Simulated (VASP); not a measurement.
# NiO2: X-ray absorption with a core hole

Aim: an X-ray absorption edge of NiO2 by the supercell core-hole method. The cell has space group P-3m1, a computed entry that need not be the common form of this compound. The start is a computed cell from the Materials Project.

Program: VASP 6.6.1. Level of theory: LDA, DFT+U (Ni d 5 eV), spin-polarised from an antiferromagnetic start; plane waves and PAW (O, Ni, O), in the first sound run; inputs show where later runs differ. Results are calculated unless marked as measured.

## 1. The starting structure

Symmetry: P-3m1, No. 164, trigonal system. The conventional cell has a = 2.799 Å, b = 2.799 Å, c = 4.618 Å, α = 90.00°, β = 90.00°, γ = 120.00°. O has 3 Ni at 1.88 Å nearest. Ni has 6 O at 1.88 Å nearest. Farther neighbours and most contacts between anions are not listed.

## 2. Supercell without a hole

The cell without a hole gives, with ICORELEVEL = 1, the Kohn-Sham core levels of the initial state. It is a supercell, which puts a hole 5.4 Å from its nearest image.

INCAR

```
SYSTEM = NiO2
PREC = Accurate
ENCUT = 400
EDIFF = 1E-05
NELM = 100
ISMEAR = 0
SIGMA = 0.05
LREAL = .FALSE.
ALGO = Normal
GGA = CA
NBANDS = 62
ISPIN = 2
MAGMOM = 0 2 2 -2 -2 0 0 0 0 0 0 0
LDAU = .TRUE.
LDAUTYPE = 2
LDAUL = -1 2 -1
LDAUU = 0 5 0
LDAUJ = 0 0 0
LDAUPRINT = 1
LASPH = .TRUE.
LMAXMIX = 4
LWAVE = .FALSE.
LCHARG = .FALSE.
KPAR = 4
NCORE = 2
ICORELEVEL = 1
```

POSCAR

```
NiO2
1.0
   -1.3993909325      2.4238161948      4.6182730000
    1.3993909325     -2.4238161948      4.6182730000
    5.5975637300      0.0000000000      0.0000000000
O Ni O
1 4 7
Direct
    0.9803138333      0.3136471667      0.6666666666
    0.7500000000      0.7500000000      0.5000000000
    0.2500000000      0.2500000000      0.0000000000
    0.2500000000      0.2500000000      0.5000000000
    0.7500000000      0.7500000000      0.0000000000
    0.4803138334      0.8136471666      0.1666666667
    0.4803138334      0.8136471667      0.6666666666
    0.9803138334      0.3136471667      0.1666666666
    0.5196861666      0.1863528334      0.3333333333
    0.0196861666      0.6863528334      0.8333333334
    0.0196861666      0.6863528334      0.3333333333
    0.5196861666      0.1863528333      0.8333333333
```

KPOINTS

```
Automatic mesh
0
Gamma
4 4 3
0 0 0
```

PAW data sets: O, Ni and O (PBE family, release 64).

On the command line:

```console
mpirun -np 8 vasp_std
```

What it wrote:

```text
[banner, memory and clock lines left out]
running    8 mpi-ranks, on    1 nodes
 distrk:  each k-point on    2 cores,    4 groups
 distr:  one band on    2 cores,    1 groups

 POSCAR found type information on POSCAR O NiO
 POSCAR found :  3 types and      12 ions
|                                                                             |
|               ----> ADVICE to this user running VASP <----                  |
|                                                                             |
|     You enforced a specific xc type in the INCAR file but a different       |
|     [... a line on the potential file left out ...]
|     I HOPE YOU KNOW WHAT YOU ARE DOING!                                     |
|                                                                             |

 LDA part: xc-table for (Slater(with rela. corr.)+CA(PZ))
 , standard interpolation
|                                                                             |
|           W    W    AA    RRRRR   N    N  II  N    N   GGGG   !!!           |
|           W    W   A  A   R    R  NN   N  II  NN   N  G    G  !!!           |
|           W    W  A    A  R    R  N N  N  II  N N  N  G       !!!           |
|           W WW W  AAAAAA  RRRRR   N  N N  II  N  N N  G  GGG   !            |
|           WW  WW  A    A  R   R   N   NN  II  N   NN  G    G                |
|           W    W  A    A  R    R  N    N  II  N    N   GGGG   !!!           |
|                                                                             |
|     Your reciprocal lattice and k-lattice belong to different lattice       |
|     classes:                                                                |
|                                                                             |
|        The reciprocal lattice is body-centered orthorhombic,                |
|        whereas your k-lattice is base-centered monoclinic.                  |
|                                                                             |
|     Results are often still useful ...                                      |
|                                                                             |

 POSCAR, INCAR and KPOINTS ok, starting setup
 FFT: planning ... GRIDC
 FFT: planning ... GRID_SOFT
 FFT: planning ... GRID
 WAVECAR not read
 entering main loop
       N       E                     dE             d eps       ncg     rms          rms(c)
DAV:   1     0.932917497359E+03    0.93292E+03   -0.34994E+04  6480   0.144E+03
DAV:   2     0.623684466540E+02   -0.87055E+03   -0.78535E+03  6904   0.408E+02
DAV:   3    -0.835501015332E+02   -0.14592E+03   -0.13944E+03  6856   0.183E+02
DAV:   4    -0.898837539455E+02   -0.63337E+01   -0.62745E+01  7600   0.415E+01
DAV:   5    -0.899887673091E+02   -0.10501E+00   -0.10488E+00  7598   0.557E+00    0.751E+01
DAV:   6    -0.102459958379E+03   -0.12471E+02   -0.21710E+02  9988   0.254E+02    0.113E+02
DAV:   7    -0.666361835984E+02    0.35824E+02   -0.79702E+01  8324   0.148E+02    0.377E+01
DAV:   8    -0.668706871207E+02   -0.23450E+00   -0.17344E+01  9322   0.470E+01    0.130E+01
DAV:   9    -0.687000297042E+02   -0.18293E+01   -0.48803E+00  9056   0.211E+01    0.740E+00
DAV:  10    -0.694272569997E+02   -0.72723E+00   -0.79260E-01  9008   0.901E+00    0.473E+00
DAV:  11    -0.697627413934E+02   -0.33548E+00   -0.59911E-01  8878   0.129E+01    0.194E+00
DAV:  12    -0.698333483276E+02   -0.70607E-01   -0.62526E-01  7760   0.616E+00    0.139E+00
DAV:  13    -0.698365797842E+02   -0.32315E-02   -0.79625E-02  7874   0.390E+00    0.818E-01
DAV:  14    -0.698378419175E+02   -0.12621E-02   -0.13614E-02  7978   0.248E+00    0.477E-01
DAV:  15    -0.698370328019E+02    0.80912E-03   -0.53488E-03  7922   0.140E+00    0.339E-01
DAV:  16    -0.698373857148E+02   -0.35291E-03   -0.16462E-03  7488   0.419E-01    0.126E-01
DAV:  17    -0.698374810882E+02   -0.95373E-04   -0.23575E-04  7992   0.259E-01    0.610E-02
DAV:  18    -0.698374900453E+02   -0.89571E-05   -0.11577E-04  6682   0.124E-01    0.415E-02
DAV:  19    -0.698374874761E+02    0.25692E-05   -0.23806E-05  5320   0.788E-02
   1 F= -.69837487E+02 E0= -.69837487E+02  d E =-.390267E-20  mag=     0.0000
```

The job ended after 30 s (8 MPI ranks of AMD EPYC 9R45, shared host; peak memory 1.6 GiB).

The logs omit lines about the potential files and the build; timing stands in the text.

Parts of OUTCAR (step 2):

```text
ion  position               nearest neighbor table
   1  0.980  0.314  0.667-   4 1.88   2 1.88   3 1.88
   2  0.750  0.750  0.500-   7 1.88   6 1.88  11 1.88   1 1.88  10 1.88   9 1.88   5 2.80   5 2.80
                             3 2.80   4 2.80   4 2.80   3 2.80
   3  0.250  0.250  0.000-   8 1.88  12 1.88   9 1.88   1 1.88  10 1.88   6 1.88   4 2.80   4 2.80
                             2 2.80   5 2.80   5 2.80   2 2.80
   4  0.250  0.250  0.500-  12 1.88   7 1.88   1 1.88   9 1.88   8 1.88  11 1.88   3 2.80   3 2.80
                             2 2.80   5 2.80   2 2.80   5 2.80
   5  0.750  0.750  0.000-  10 1.88   8 1.88  12 1.88  11 1.88   6 1.88   7 1.88   2 2.80   2 2.80
                             3 2.80   4 2.80   3 2.80   4 2.80
   6  0.480  0.814  0.167-   2 1.88   5 1.88   3 1.88
   7  0.480  0.814  0.667-   2 1.88   4 1.88   5 1.88
   8  0.980  0.314  0.167-   3 1.88   5 1.88   4 1.88
   9  0.520  0.186  0.333-   3 1.88   4 1.88   2 1.88
  10  0.020  0.686  0.833-   5 1.88   2 1.88   3 1.88
  11  0.020  0.686  0.333-   5 1.88   2 1.88   4 1.88
  12  0.520  0.186  0.833-   4 1.88   3 1.88   5 1.88

  LATTYP: Found a face centered orthorhombic cell.
 ALAT       =     5.5975637301
 B/A-ratio  =     1.6501010878
 C/A-ratio  =     1.7320508075

 Subroutine GETGRP returns: Found  2 space group operations
 (whereof  2 operations were pure point group operations)

The static configuration has the point symmetry C_1h.

 Found     26 irreducible k-points:

   k-points           NKPTS =     26   k-points in BZ     NKDIM =     26   number of bands    NBANDS=     62

   dimension x,y,z NGX =    36 NGY =   36 NGZ =   40
   dimension x,y,z NGXF=    72 NGYF=   72 NGZF=   80

   ENCUT  =  400.0 eV  29.40 Ry    5.42 a.u.   8.81  8.81  9.13*2*pi/ulx,y,z

   NELECT =      88.0000    total number of electrons

 k-points in reciprocal lattice and weights: Automatic mesh
   0.00000000  0.00000000  0.00000000       0.021
   0.25000000  0.00000000  0.00000000       0.042
   0.50000000  0.00000000  0.00000000       0.021
   0.00000000  0.25000000  0.00000000       0.042
   0.25000000  0.25000000  0.00000000       0.042
   0.50000000  0.25000000  0.00000000       0.042
  -0.25000000  0.25000000  0.00000000       0.042
   0.00000000  0.50000000  0.00000000       0.021
   0.25000000  0.50000000  0.00000000       0.042
[...]
0.50000000 -0.25000000  0.33333333       0.042
  -0.25000000 -0.25000000  0.33333333       0.042

atom =   2  type =  2  l = 2

 onsite density matrix

spin component  1

  0.8481 -0.0000 -0.0000 -0.1816  0.0000
 -0.0000  0.7588  0.0001 -0.0001 -0.1818
 -0.0000  0.0001  0.9858 -0.0000  0.0001
 -0.1816 -0.0001 -0.0000  0.7591 -0.0000
  0.0000 -0.1818  0.0001 -0.0000  0.8479

spin component  2

  0.8478  0.0000  0.0000 -0.1817  0.0000
  0.0000  0.7587  0.0000 -0.0000 -0.1818
  0.0000  0.0000  0.9856  0.0000  0.0001
 -0.1817 -0.0000  0.0000  0.7588  0.0000
  0.0000 -0.1818  0.0001  0.0000  0.8476

 occupancies and eigenvectors

  o =  0.6160  v =  0.0000  0.0000  0.0000  0.0000  0.0000 -0.0703  0.7815 -0.0002 -0.0895  0.6134      0.0000  0.0000  0.0000  0.0000  0.0000  0.0000  0.0000  0.0000  0.0000  0.0000
  o =  0.6162  v =  0.1264  0.7700 -0.0003  0.1613  0.6042  0.0000  0.0000  0.0000  0.0000  0.0000      0.0000  0.0000  0.0000  0.0000  0.0000  0.0000  0.0000  0.0000  0.0000  0.0000
  o =  0.6163  v =  0.0000  0.0000  0.0000  0.0000  0.0000  0.6133  0.0896 -0.0001  0.7816  0.0703      0.0000  0.0000  0.0000  0.0000  0.0000  0.0000  0.0000  0.0000  0.0000  0.0000
  o =  0.6166  v = -0.6042  0.1612 -0.0001 -0.7701  0.1266  0.0000  0.0000  0.0000  0.0000  0.0000      0.0000  0.0000  0.0000  0.0000  0.0000  0.0000  0.0000  0.0000  0.0000  0.0000
  o =  0.9856  v =  0.0000  0.0000  0.0000  0.0000  0.0000  0.0002  0.0028  1.0000 -0.0001 -0.0032      0.0000  0.0000  0.0000  0.0000  0.0000  0.0000  0.0000  0.0000  0.0000  0.0000
  o =  0.9858  v =  0.0013 -0.0022 -1.0000 -0.0009  0.0023  0.0000  0.0000  0.0000  0.0000  0.0000      0.0000  0.0000  0.0000  0.0000  0.0000  0.0000  0.0000  0.0000  0.0000  0.0000
  o =  0.9903  v =  0.0000  0.0000  0.0000  0.0000  0.0000  0.2240 -0.5919  0.0040 -0.1758  0.7541      0.0000  0.0000  0.0000  0.0000  0.0000  0.0000  0.0000  0.0000  0.0000  0.0000
  o =  0.9904  v =  0.0000  0.0000  0.0000  0.0000  0.0000  0.7541  0.1759 -0.0014 -0.5918 -0.2239      0.0000  0.0000  0.0000  0.0000  0.0000  0.0000  0.0000  0.0000  0.0000  0.0000
  o =  0.9905  v = -0.4528 -0.5048  0.0017  0.3553  0.6433  0.0000  0.0000  0.0000  0.0000  0.0000      0.0000  0.0000  0.0000  0.0000  0.0000  0.0000  0.0000  0.0000  0.0000  0.0000
  o =  0.9905  v =  0.6434 -0.3552  0.0032 -0.5047  0.4529  0.0000  0.0000  0.0000  0.0000  0.0000      0.0000  0.0000  0.0000  0.0000  0.0000  0.0000  0.0000  0.0000  0.0000  0.0000

atom =   3  type =  2  l = 2

 onsite density matrix

spin component  1

  0.8481 -0.0000 -0.0000 -0.1816 -0.0000
 -0.0000  0.7589  0.0001 -0.0001 -0.1818
 -0.0000  0.0001  0.9858 -0.0000  0.0001
 -0.1816 -0.0001 -0.0000  0.7591 -0.0001
 -0.0000 -0.1818  0.0001 -0.0001  0.8479

spin component  2

  0.8478  0.0000  0.0000 -0.1817  0.0000
  0.0000  0.7587  0.0000 -0.0000 -0.1818
  0.0000  0.0000  0.9857  0.0000  0.0001
 -0.1817 -0.0000  0.0000  0.7589  0.0000
  0.0000 -0.1818  0.0001  0.0000  0.8477

 occupancies and eigenvectors

  o =  0.6160  v =  0.0000  0.0000  0.0000  0.0000  0.0000 -0.0270  0.7859 -0.0002 -0.0343  0.6168      0.0000  0.0000  0.0000  0.0000  0.0000  0.0000  0.0000  0.0000  0.0000  0.0000
  o =  0.6162  v =  0.1378  0.7668 -0.0002  0.1758  0.6017  0.0000  0.0000  0.0000  0.0000  0.0000      0.0000  0.0000  0.0000  0.0000  0.0000  0.0000  0.0000  0.0000  0.0000  0.0000
  o =  0.6163  v =  0.0000  0.0000  0.0000  0.0000  0.0000  0.6168  0.0344 -0.0001  0.7859  0.0269      0.0000  0.0000  0.0000  0.0000  0.0000  0.0000  0.0000  0.0000  0.0000  0.0000
  o =  0.6167  v = -0.6017  0.1757 -0.0001 -0.7669  0.1380  0.0000  0.0000  0.0000  0.0000  0.0000      0.0000  0.0000  0.0000  0.0000  0.0000  0.0000  0.0000  0.0000  0.0000  0.0000
  o =  0.9857  v =  0.0000  0.0000  0.0000  0.0000  0.0000  0.0003  0.0021  1.0000 -0.0001 -0.0024      0.0000  0.0000  0.0000  0.0000  0.0000  0.0000  0.0000  0.0000  0.0000  0.0000
  o =  0.9858  v =  0.0005 -0.0020 -1.0000 -0.0003  0.0021  0.0000  0.0000  0.0000  0.0000  0.0000      0.0000  0.0000  0.0000  0.0000  0.0000  0.0000  0.0000  0.0000  0.0000  0.0000
  o =  0.9903  v =  0.0000  0.0000  0.0000  0.0000  0.0000  0.2926 -0.5731  0.0028 -0.2296  0.7302      0.0000  0.0000  0.0000  0.0000  0.0000  0.0000  0.0000  0.0000  0.0000  0.0000
[...]
o =  0.9905  v =  0.0000  0.0000  0.0000  0.0000  0.0000  0.7302 -0.2298  0.0025 -0.5729  0.2930      0.0000  0.0000  0.0000  0.0000  0.0000  0.0000  0.0000  0.0000  0.0000  0.0000

atom =   5  type =  2  l = 2

 onsite density matrix

spin component  1

  0.8479  0.0000  0.0000 -0.1816  0.0000
  0.0000  0.7588  0.0001 -0.0000 -0.1818
  0.0000  0.0001  0.9857  0.0000  0.0001
 -0.1816 -0.0000  0.0000  0.7589  0.0000
  0.0000 -0.1818  0.0001  0.0000  0.8477

spin component  2

  0.8481 -0.0000  0.0000 -0.1816  0.0000
 -0.0000  0.7589  0.0001 -0.0001 -0.1818
  0.0000  0.0001  0.9859 -0.0000  0.0001
 -0.1816 -0.0001 -0.0000  0.7591 -0.0000
  0.0000 -0.1818  0.0001 -0.0000  0.8479

 occupancies and eigenvectors

  o =  0.6161  v = -0.0395  0.7850 -0.0002 -0.0503  0.6162  0.0000  0.0000  0.0000  0.0000  0.0000      0.0000  0.0000  0.0000  0.0000  0.0000  0.0000  0.0000  0.0000  0.0000  0.0000
  o =  0.6162  v =  0.0000  0.0000  0.0000  0.0000  0.0000 -0.1218 -0.7712  0.0003 -0.1555 -0.6052      0.0000  0.0000  0.0000  0.0000  0.0000  0.0000  0.0000  0.0000  0.0000  0.0000
  o =  0.6164  v = -0.6161 -0.0503  0.0001 -0.7851 -0.0395  0.0000  0.0000  0.0000  0.0000  0.0000      0.0000  0.0000  0.0000  0.0000  0.0000  0.0000  0.0000  0.0000  0.0000  0.0000
  o =  0.6167  v =  0.0000  0.0000  0.0000  0.0000  0.0000  0.6051 -0.1554  0.0001  0.7712 -0.1220      0.0000  0.0000  0.0000  0.0000  0.0000  0.0000  0.0000  0.0000  0.0000  0.0000
  o =  0.9857  v = -0.0000  0.0026  1.0000  0.0001 -0.0029  0.0000  0.0000  0.0000  0.0000  0.0000      0.0000  0.0000  0.0000  0.0000  0.0000  0.0000  0.0000  0.0000  0.0000  0.0000
  o =  0.9859  v =  0.0000  0.0000  0.0000  0.0000  0.0000  0.0014 -0.0023 -1.0000 -0.0011  0.0025      0.0000  0.0000  0.0000  0.0000  0.0000  0.0000  0.0000  0.0000  0.0000  0.0000
  o =  0.9904  v =  0.3166 -0.5652  0.0036 -0.2484  0.7201  0.0000  0.0000  0.0000  0.0000  0.0000      0.0000  0.0000  0.0000  0.0000  0.0000  0.0000  0.0000  0.0000  0.0000  0.0000
  o =  0.9904  v =  0.7202  0.2486 -0.0015 -0.5651 -0.3165  0.0000  0.0000  0.0000  0.0000  0.0000      0.0000  0.0000  0.0000  0.0000  0.0000  0.0000  0.0000  0.0000  0.0000  0.0000
  o =  0.9905  v =  0.0000  0.0000  0.0000  0.0000  0.0000 -0.3766 -0.5421  0.0021  0.2955  0.6907      0.0000  0.0000  0.0000  0.0000  0.0000  0.0000  0.0000  0.0000  0.0000  0.0000
  o =  0.9905  v =  0.0000  0.0000  0.0000  0.0000  0.0000  0.6908 -0.2954  0.0032 -0.5419  0.3766      0.0000  0.0000  0.0000  0.0000  0.0000  0.0000  0.0000  0.0000  0.0000  0.0000

 the core state eigenenergies are
   1-  1s   -504.0959
   2-  1s  -8203.1662  2s   -973.2508  2p   -836.1219  3s   -101.4056  3p    -61.7405

   3-  1s  -8203.1651  2s   -973.2496  2p   -836.1207  3s   -101.4045  3p    -61.7394

   4-  1s  -8203.1684  2s   -973.2527  2p   -836.1238  3s   -101.4061  3p    -61.7409

   5-  1s  -8203.1670  2s   -973.2513  2p   -836.1224  3s   -101.4050  3p    -61.7398

   6-  1s   -504.0956
   7-  1s   -504.0959
   8-  1s   -504.0956
   9-  1s   -504.0954
  10-  1s   -504.0958
  11-  1s   -504.0953
  12-  1s   -504.0956

 E-fermi :   2.0621

 spin component 1
 k-point     1 :       0.0000    0.0000    0.0000
  band No.  band energies     occupation
    ...
     40       0.7248      1.00000
     41       0.7248      1.00000
     42       1.2075      1.00000
     43       1.2081      1.00000
     44       1.5300      1.00000
     45       3.5971      0.00000
     46       3.6350      0.00000
     47       3.6354      0.00000
     48       4.1282      0.00000
     49       4.1288      0.00000
    ...

 k-point     2 :       0.2500    0.0000    0.0000
  band No.  band energies     occupation
    ...
     40       0.8018      1.00000
     41       0.8958      1.00000
     42       0.9226      1.00000
     43       1.1595      1.00000
     44       1.6518      1.00000
     45       3.5169      0.00000
     46       3.5460      0.00000
     47       3.6289      0.00000
     48       3.8092      0.00000
     49       3.8846      0.00000
    ...

 k-point     3 :       0.5000    0.0000    0.0000
  band No.  band energies     occupation
    ...
     40       0.8588      1.00000
     41       1.0158      1.00000
     42       1.0158      1.00000
     43       1.2890      1.00000
     44       1.2890      1.00000
     45       3.3690      0.00000
     46       3.3691      0.00000
     47       3.4564      0.00000
     48       3.4564      0.00000
     49       3.7127      0.00000
    ...

 k-point     4 :       0.0000    0.2500    0.0000
  band No.  band energies     occupation
    ...
     40       0.8672      1.00000
     41       0.9705      1.00000
     42       1.1636      1.00000
     43       1.1924      1.00000
     44       1.6504      1.00000
     45       3.2362      0.00000
     46       3.4766      0.00000
     47       3.6791      0.00000
     48       3.7960      0.00000
     49       3.9078      0.00000
    ...

 k-point     5 :       0.2500    0.2500    0.0000
  band No.  band energies     occupation
    ...
     40       0.4900      1.00000
     41       0.4901      1.00000
     42       1.1892      1.00000
     43       1.1898      1.00000
     44       1.3064      1.00000
     45       3.6243      0.00000
     46       3.6244      0.00000
     47       3.6247      0.00000
     48       4.1726      0.00000
     49       4.1732      0.00000
    ...

 k-point     6 :       0.5000    0.2500    0.0000
  band No.  band energies     occupation
    ...
     40       0.6381      1.00000
     41       0.6412      1.00000
     42       0.8672      1.00000
     43       1.1466      1.00000
     44       1.5104      1.00000
     45       3.4765      0.00000
     46       3.5755      0.00000
     47       3.6791      0.00000
     48       3.7928      0.00000
     49       3.9077      0.00000
    ...

  Total      -21.1417034    -21.1799821    -16.2791459     -0.0153196      0.0030086     -0.0026495
  in kB     -270.2976253   -270.7870206   -208.1296095     -0.1958623      0.0384652     -0.0338737
  external PRESSURE =    -249.7380852 kB  Pullay stress =       0.0000000 kB

  energy-cutoff  :      400.00
  volume of cell :      125.32
      direct lattice vectors                 reciprocal lattice vectors
    -1.399390933  2.423816195  4.618273000     0.000000000  0.206286269  0.108265579
     1.399390933 -2.423816195  4.618273000     0.000000000 -0.206286269  0.108265579
     5.597563730  0.000000000  0.000000000     0.178649150  0.103143135  0.000000000

 POSITION                                       TOTAL-FORCE (eV/Angst)
 -----------------------------------------------------------------------------------
      2.79878      1.61588      5.97587         0.000170      0.001886      1.118019
      2.79878      0.00000      6.92741        -0.000018      0.000089     -0.000093
      0.00000      0.00000      2.30914        -0.000291      0.000012     -0.000052
      2.79878      0.00000      2.30914         0.000153      0.000044     -0.000034
      0.00000      0.00000      6.92741         0.000017     -0.000163      0.000017
      1.39939     -0.80794      5.97587        -0.000844      0.001048      1.118523
      4.19817     -0.80794      5.97587         0.000045      0.001716      1.117989
     -0.00000      1.61588      5.97587        -0.000937      0.001324      1.118564
      1.39939      0.80794      3.26068        -0.000099     -0.001733     -1.118131
      5.59756     -1.61588      3.26068         0.000677     -0.001072     -1.118304
      2.79878     -1.61588      3.26068         0.000209     -0.001749     -1.118089
      4.19817      0.80794      3.26068         0.000917     -0.001401     -1.118408
 -----------------------------------------------------------------------------------
    total drift:                               -0.000035      0.000039     -0.000540

  FREE ENERGIE OF THE ION-ELECTRON SYSTEM (eV)
  ---------------------------------------------------
  free  energy   TOTEN  =       -69.8374874761 eV

  energy  without entropy=      -69.8374874761  energy(sigma->0) =      -69.83748748

[... 6 further parts left out ...]
```

The magnetic state follows from one typed start and may not be the lowest. These are scalar-relativistic Kohn-Sham levels of the ground state, with no core hole, so they are not binding energies. The PAW data sets were made with PBE, though LDA sets exist; this is a small mismatch.

This step gave:

* free energy (TOTEN): -69.8375 eV
* Fermi energy: 2.062 eV
* pressure: -24.97 GPa

The two shallowest core shells; atoms whose shallowest level rounds to another's at 0.01 eV are left out. Core levels, by row:

| atom | shell | level below the valence-band top (eV) |
| --- | --- | --- |
| O1 | 1s | 505.8 |
| Ni2 | 3s | 103.1 |
| Ni2 | 3p | 63.48 |

(Continued in part 2 of 4.)

[Lines on the potential files, build, host, timing and source positions are cut from VASP's logs without a mark.]

[Logs are printed without paths, hosts, clocks, repeated set-up lines and the standing remarks that a program may print on its own settings, such as how far it seeks lower states.]

[Hosts, paths, dates, database ids (printed as entryN), source tags and the programs' standing remarks are cut or masked in the printed files.]
